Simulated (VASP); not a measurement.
# Re5Pd3 (I4/mmm) in VASP: relaxation of cell and atoms with r2SCAN

Aim: the relaxation of cell and atoms of Re5Pd3 with r2SCAN.

All numbers are computed with VASP 6.6.1; they aren't measurements. Logs are shortened: lines on timing, memory, paths and dates and some standing lists are left out, and cuts for length are marked.

### Step 1. The cell of the first run

It takes space group I4/mmm (No. 139, tetragonal). The conventional cell has a = 5.501 Å, b = 5.501 Å, c = 7.780 Å, α = 90.00°, β = 90.00°, γ = 90.00°. Pd (site symmetry mmm) has 2 Pd at 2.75 Å and 10 Re at 2.75 Å within 3.6 Å. Pd (site symmetry 4/mmm) has 4 Pd at 2.75 Å and 8 Re at 2.75 Å within 3.6 Å. Within 3.6 Å of Re (site symmetry 2/m) lie 6 Pd at 2.75 Å and 6 Re at 2.75 Å. Re (site symmetry 4/mmm) has 4 Pd at 2.75 Å and 8 Re at 2.75 Å within 3.6 Å.

### Step 2. Relaxation of cell and atoms, r2SCAN

Contents of POSCAR:

```
Re5Pd3
1.0
    0.0000000000      3.8900000000      3.8900000000
    3.8900000000      0.0000000000      3.8900000000
    3.8900000000      3.8900000000      0.0000000000
Pd Re
3 5
Direct
    0.0000000000      0.0000000000      0.0000000000
    0.5000000000      0.0000000000      0.0000000000
    0.5000000000      0.5000000000      0.5000000000
    0.0000000000      0.0000000000      0.5000000000
    0.0000000000      0.5000000000      0.0000000000
    0.0000000000      0.5000000000      0.5000000000
    0.5000000000      0.0000000000      0.5000000000
    0.5000000000      0.5000000000      0.0000000000
```

Contents of INCAR.step1:

```
SYSTEM = Re5Pd3
PREC     = Accurate       ! precision mode
ENCUT    = 660            ! plane-wave cutoff, eV
ISMEAR   = 0              ! smearing method
SIGMA    = 0.1            ! smearing width, eV
LREAL    = .False.        ! projectors in reciprocal space
LASPH    = .True.         ! aspherical terms in the spheres
NELM     = 120            ! most SCF steps
GGA      = PE             ! functional
ALGO     = Normal         ! electronic algorithm
EDIFF    = 1E-5           ! SCF threshold, eV
LWAVE    = .True.         ! write WAVECAR
LCHARG   = .False.        ! write CHGCAR
GGA_COMPAT= .False.      
IBRION   = 2              ! ionic algorithm
ISIF     = 3              ! what is computed and relaxed
EDIFFG   = -0.005         ! ionic threshold
NELMIN   = 4            
NSW      = 100            ! ionic steps
```

Contents of INCAR.step2:

```
SYSTEM = Re5Pd3
PREC     = Accurate       ! precision mode
ENCUT    = 660            ! plane-wave cutoff, eV
EDIFF    = 1E-7           ! SCF threshold, eV
ISMEAR   = 0              ! smearing method
SIGMA    = 0.1            ! smearing width, eV
LREAL    = .False.        ! projectors in reciprocal space
LASPH    = .True.         ! aspherical terms in the spheres
NELM     = 120            ! most SCF steps
ALGO     = Normal         ! electronic algorithm
ISIF     = 3              ! what is computed and relaxed
LWAVE    = .False.        ! write WAVECAR
LCHARG   = .False.        ! write CHGCAR
METAGGA  = R2SCAN         ! meta-GGA
LMIXTAU  = .True.       
IBRION   = 2              ! ionic algorithm
NSW      = 80             ! ionic steps
EDIFFG   = -0.01          ! ionic threshold
ISTART   = 1            
GGA_COMPAT= .False.      
NELMIN   = 4
```

Contents of KPOINTS:

```
regular mesh
0
Gamma
  6 6 6
  0 0 0
```

Potentials or basis: VASP PAW PBE potentials, release 64 (Pd, Re).

Run with:

```sh
$ cat potpaw_PBE.64/Pd/POTCAR potpaw_PBE.64/Re/POTCAR > POTCAR
$ cp INCAR.step1 INCAR
$ mpirun -np 1 vasp_std > vasp.out
$ cp INCAR.step2 INCAR
$ mpirun -np 1 vasp_std > vasp.out
```

OUTCAR:

```text
SYSTEM = Re5Pd3
   PREC = Accurate
   ENCUT = 660
   EDIFF = 1E-7
   ISMEAR = 0
   LREAL = .False.
   LASPH = .True.
   NELM = 120
   ISIF = 3
   METAGGA = R2SCAN
   IBRION = 2
   NSW = 80
   EDIFFG = -0.01
   ISTART = 1
   NELMIN = 4

 ion  position               nearest neighbor table
   1  0.000  0.000  0.000-   2 2.75   4 2.75   5 2.75   4 2.75   6 2.75   7 2.75   5 2.75   6 2.75
                             8 2.75   2 2.75   7 2.75   8 2.75
   2  0.500  0.000  0.000-   1 2.75   7 2.75   8 2.75   3 2.75   4 2.75   7 2.75   3 2.75   5 2.75
                             8 2.75   1 2.75   4 2.75   5 2.75
   3  0.500  0.500  0.500-   6 2.75   7 2.75   8 2.75   2 2.75   5 2.75   8 2.75   2 2.75   4 2.75
                             7 2.75   4 2.75   5 2.75   6 2.75
   4  0.000  0.000  0.500-   1 2.75   6 2.75   7 2.75   1 2.75   2 2.75   5 2.75   3 2.75   5 2.75
                             6 2.75   2 2.75   3 2.75   7 2.75
   5  0.000  0.500  0.000-   1 2.75   6 2.75   8 2.75   3 2.75   4 2.75   6 2.75   1 2.75   2 2.75
                             4 2.75   2 2.75   3 2.75   8 2.75
   6  0.000  0.500  0.500-   3 2.75   4 2.75   5 2.75   1 2.75   5 2.75   8 2.75   1 2.75   4 2.75
                             7 2.75   3 2.75   7 2.75   8 2.75
   7  0.500  0.000  0.500-   2 2.75   3 2.75   4 2.75   1 2.75   2 2.75   8 2.75   3 2.75   6 2.75
                             8 2.75   1 2.75   4 2.75   6 2.75
   8  0.500  0.500  0.000-   2 2.75   3 2.75   5 2.75   3 2.75   6 2.75   7 2.75   1 2.75   2 2.75
                             7 2.75   1 2.75   5 2.75   6 2.75

  LATTYP: Found a face centered cubic cell.
 ALAT       =     7.7800000000

  Lattice vectors:

 A1 = (   0.0000000000,   3.8900000000,   3.8900000000)
 A2 = (   3.8900000000,   0.0000000000,   3.8900000000)
 A3 = (   3.8900000000,   3.8900000000,   0.0000000000)

Analysis of symmetry for initial positions (statically):
=====================================================================
 Subroutine PRICEL returns:
 Original cell was already a primitive cell.

 Routine SETGRP: Setting up the symmetry group for a
 face centered cubic supercell.

 Subroutine GETGRP returns: Found 16 space group operations
 (whereof  8 operations were pure point group operations)
 out of a pool of 48 trial point group operations.

The static configuration has the point symmetry D_2h.
 The point group associated with its full space group is D_4h.

Analysis of symmetry for dynamics (positions and initial velocities):
=====================================================================
 Subroutine PRICEL returns:
 Original cell was already a primitive cell.

 Routine SETGRP: Setting up the symmetry group for a
 face centered cubic supercell.

 Subroutine GETGRP returns: Found 16 space group operations
 (whereof  8 operations were pure point group operations)
 out of a pool of 48 trial point group operations.

The dynamic configuration has the point symmetry D_2h.
 The point group associated with its full space group is D_4h.

 Subroutine INISYM returns: Found 16 space group operations
 (whereof  8 operations are pure point group operations),
 and found     1 'primitive' translations

----------------------------------------------------------------------------------------

                                     Primitive cell

  volume of cell :     117.7277

  direct lattice vectors                    reciprocal lattice vectors
     0.000000000  3.890000000  3.890000000    -0.128534704  0.128534704  0.128534704
     3.890000000  0.000000000  3.890000000     0.128534704 -0.128534704  0.128534704
     3.890000000  3.890000000  0.000000000     0.128534704  0.128534704 -0.128534704

  length of vectors
     5.501290758  5.501290758  5.501290758     0.222628639  0.222628639  0.222628639

  position of ions in fractional coordinates (direct lattice)
     0.000000000  0.000000000  0.000000000
     0.500000000  0.000000000  0.000000000
     0.500000000  0.500000000  0.500000000
     0.000000000  0.000000000  0.500000000
     0.000000000  0.500000000  0.000000000
     0.000000000  0.500000000  0.500000000
     0.500000000  0.000000000  0.500000000
     0.500000000  0.500000000  0.000000000

  ion indices of the primitive-cell ions
   primitive index   ion index
                 1           1
                 2           2
                 3           3
                 4           4
                 5           5
                 6           6
                 7           7
                 8           8

----------------------------------------------------------------------------------------

 KPOINTS: regular mesh

Automatic generation of k-mesh.
 Grid dimensions read from file:
 generate k-points for:    6    6    6

 Generating k-lattice:

  Cartesian coordinates                     Fractional coordinates (reciprocal lattice)
    -0.021422451  0.021422451  0.021422451     0.166666667  0.000000000  0.000000000
     0.021422451 -0.021422451  0.021422451     0.000000000  0.166666667  0.000000000
     0.021422451  0.021422451 -0.021422451     0.000000000  0.000000000  0.166666667

  Length of vectors
     0.037104773  0.037104773  0.037104773

  Shift w.r.t. Gamma in fractional coordinates (k-lattice)
     0.000000000  0.000000000  0.000000000

 Subroutine IBZKPT returns following result:
 ===========================================

 Found     30 irreducible k-points:

 Following reciprocal coordinates:
            Coordinates               Weight
  0.000000  0.000000  0.000000      1.000000
  0.166667  0.000000  0.000000      8.000000
  0.333333  0.000000  0.000000      8.000000
  0.500000  0.000000  0.000000      4.000000
  0.166667  0.166667  0.000000      4.000000
  0.000000  0.166667  0.166667      2.000000
[... 16 lines left out ...]
  0.500000  0.333333  0.166667      8.000000
  0.166667  0.500000  0.333333      8.000000
 [... further k-points ...]
   k-points           NKPTS =     30   k-points in BZ     NKDIM =     30   number of bands    NBANDS=     39
   number of dos      NEDOS =    301   number of ions     NIONS =      8
   total plane-waves  NPLWV = 110592
   dimension x,y,z NGX =    48 NGY =   48 NGZ =   48
   dimension x,y,z NGXF=    96 NGYF=   96 NGZF=   96
   ions per type =               3   5
   NGX,Y,Z   is equivalent  to a cutoff of  14.51, 14.51, 14.51 a.u.
   NGXF,Y,Z  is equivalent  to a cutoff of  29.01, 29.01, 29.01 a.u.
 SYSTEM =  Re5Pd3
   PREC   = accura    normal or accurate (medium, high low for compatibility)
   ISTART =      1    job   : 0-new  1-cont  2-samecut
   ICHARG =      0    charge: 1-file 2-atom 10-const
   ISPIN  =      1    spin polarized calculation?
   LNONCOLLINEAR =      F non collinear calculations
   LSORBIT =      F    spin-orbit coupling
   LASPH  =      T    aspherical Exc in radial PAW
   ENCUT  =  660.0 eV  48.51 Ry    6.96 a.u.  11.52 11.52 11.52*2*pi/ulx,y,z
   NELM   =    120;   NELMIN=  4; NELMDL=  0     # of ELM steps
   EDIFF  = 0.1E-06   stopping-criterion for ELM
   LREAL  =      F    real-space projection
   EDIFFG = -.1E-01   stopping-criterion for IOM
   NSW    =     80    number of steps for IOM
   IBRION =      2    ionic relax: 0-MD 1-quasi-New 2-CG
   NFREE  =      1    steps in history (QN), initial steepest desc. (CG)
   ISIF   =      3    stress and relaxation
   ISYM   =      2    0-nonsym 1-usesym 2-fastsym
   POTIM  = 0.5000    time-step for ionic-motion
   TEBEG  =    0.0;   TEEND  =   0.0 temperature during run
   PSTRESS=    0.0 pullay stress
   NELECT =      65.0000    total number of electrons
   NUPDOWN=      -1.0000    fix difference up-down
   EMIN   =  10.00;   EMAX   =-10.00  energy-range for DOS
   EFERMI =   0.00;   METHOD = LEGACY
   ISMEAR =     0;   SIGMA  =   0.10  broadening in eV -4-tet -1-fermi 0-gaus
   EFERMI_NEDOS =   21; number of points for ismear=-14 and -15
   IALGO  =     38    algorithm
   IMIX   =      4    mixing-type and parameters
     AMIX     =   0.40;   BMIX     =  1.00
     AMIX_MAG =   1.60;   BMIX_MAG =  1.00
  volume/ion in A,a.u.               =      14.72        99.31
  Fermi-wavevector in a.u.,A,eV,Ry     =   1.343032  2.537962 24.541303  1.803735
  Thomas-Fermi vector in A             =   2.471138
   LORBIT       =      0    0 simple, 1 ext, 2 COOP (PROOUT), +10 PAW based schemes
   METAGGA = R2SCAN    functional components
   LHFCALC =     F    Hartree Fock is set to
   AEXX    =    0.0000 exact exchange contribution
   IVDW    =     0    specifies the selected vdW correction
   LEPSILON=     F    determine dielectric tensor
   LRPA    =     F    only Hartree local field effects (RPA)
 conjugate gradient relaxation of ions
 non-spin polarized calculation
 Gauss-broadening in eV      SIGMA  =   0.10
  energy-cutoff  :      660.00
  volume of cell :      117.73
 maximum number of plane-waves:      4573
 NGX is ok and might be reduce to    48
   NGX = 23   NGY = 23   NGZ = 23

--------------------------------------- Ionic step        1  -------------------------------------------

 number of electron      64.9999999 magnetization

 Free energy of the ion-electron system (eV)
  ---------------------------------------------------
  ext. energy  EPLUGINS =         0.00000000
  ---------------------------------------------------
  free energy    TOTEN  =      -329.60727772 eV

  energy without entropy =     -329.56893591  energy(sigma->0) =     -329.58810681

------------------------ aborting loop because EDIFF is reached ----------------------------------------

  FORCE on cell =-STRESS in cart. coord.  units (eV):
  Direction    XX          YY          ZZ          XY          YZ          ZX
  --------------------------------------------------------------------------------------
  -------------------------------------------------------------------------------------
  Total        1.2987187     -4.1362646     -4.1362646      0.0000000      0.0000000      0.0000000
  in kB       17.6744894    -56.2911464    -56.2911464      0.0000000      0.0000000      0.0000000
  external PRESSURE =     -31.6359345 kB  Pullay stress =       0.0000000 kB
[... 153 lines left out ...]
  energy  without entropy=     -329.6335482603  energy(sigma->0) =     -329.65295284

--------------------------------------- Ionic step        5  -------------------------------------------

 number of electron      65.0000003 magnetization

 Free energy of the ion-electron system (eV)
  ---------------------------------------------------
  ext. energy  EPLUGINS =         0.00000000
  ---------------------------------------------------
  free energy    TOTEN  =      -329.67948199 eV

  energy without entropy =     -329.64147487  energy(sigma->0) =     -329.66047843

 E-fermi :   9.1534     XC(G=0): -14.8497

 val. band max:        9.1525131840   @ k =   0.0000   0.3333   0.1667
 cond. band min:       9.1697444052   @ k =   0.0000   0.1667   0.1667
 fundamental gap:      0.0172312211
 Fermi energy:         9.1533736593

 k-point     1 :       0.0000    0.0000    0.0000
  band No.  band energies     occupation
      1      -0.8474      2.00000
      2       1.8786      2.00000
      3       1.8786      2.00000
      4       1.9108      2.00000
      5       2.1110      2.00000
      6       2.1275      2.00000
[... 997 lines left out ...]
     38      10.6849      0.00000
     39      10.7934      0.00000

 [... further k-points ...]

------------------------ aborting loop because EDIFF is reached ----------------------------------------

  FORCE on cell =-STRESS in cart. coord.  units (eV):
  Direction    XX          YY          ZZ          XY          YZ          ZX
  --------------------------------------------------------------------------------------
  -------------------------------------------------------------------------------------
  Total        0.0165543      0.0258245      0.0258245     -0.0000000      0.0000000      0.0000000
  in kB        0.2275382      0.3549564      0.3549564     -0.0000000      0.0000000      0.0000000
  external PRESSURE =       0.3124836 kB  Pullay stress =       0.0000000 kB
[... 23 lines left out ...]
  FREE ENERGIE OF THE ION-ELECTRON SYSTEM (eV)
  ---------------------------------------------------
  free  energy   TOTEN  =      -329.6794819892 eV

  energy  without entropy=     -329.6414748701  energy(sigma->0) =     -329.66047843

 reached required accuracy - stopping structural energy minimisation
```

Wall time 48 min (1 thread of Intel Xeon 6975P-C (Granite Rapids), shared host); peak memory 0.52 GiB.

What came out:

| Item | Value |
| --- | --- |
| Free energy | -329.6795 eV |
| Relaxed volume | 14.57 Å³/atom |
| Relaxed cell | a = 5.424 Å, b = 5.515 Å, c = 5.515 Å, α = 58.91°, β = 60.54°, γ = 60.54° |
| Space group after relaxing (to 0.1 Å) | I4/mmm (No. 139) |
| Energy gained by relaxing | 9.0 meV/atom |
| Ionic steps | 5 |
| Pressure after relaxing | 0.0 GPa |
| Band gap on the k mesh | zero (an odd number of electrons rules out a gap without spin polarisation) |

The path:
```csv
step,energy change (eV),largest force (eV/Å),pressure (GPa),volume (Å³)
1,0.0000,0.0000,-3.16,117.73
2,0.0608,0.0000,11.71,112.80
3,-0.0447,0.0000,2.31,115.76
4,-0.0651,0.0000,-1.05,116.97
5,-0.0722,0.0000,0.03,116.56
```

Final structure:
```
CELL_PARAMETERS angstrom
0.00000 3.83502 3.83502
3.96280 0.00000 3.83502
3.96280 3.83502 0.00000
ATOMIC_POSITIONS crystal
Pd 0.00000 0.00000 0.00000
Pd 0.50000 0.00000 0.00000
Pd 0.50000 0.50000 0.50000
Re 0.00000 0.00000 0.50000
Re 0.00000 0.50000 0.00000
Re 0.00000 0.50000 0.50000
Re 0.50000 0.00000 0.50000
Re 0.50000 0.50000 0.00000
```

Caveat: the PAW data sets were made with another functional, which shifts forces and pressure a little; spin-orbit coupling is left out, which moves the levels of the heavy elements.
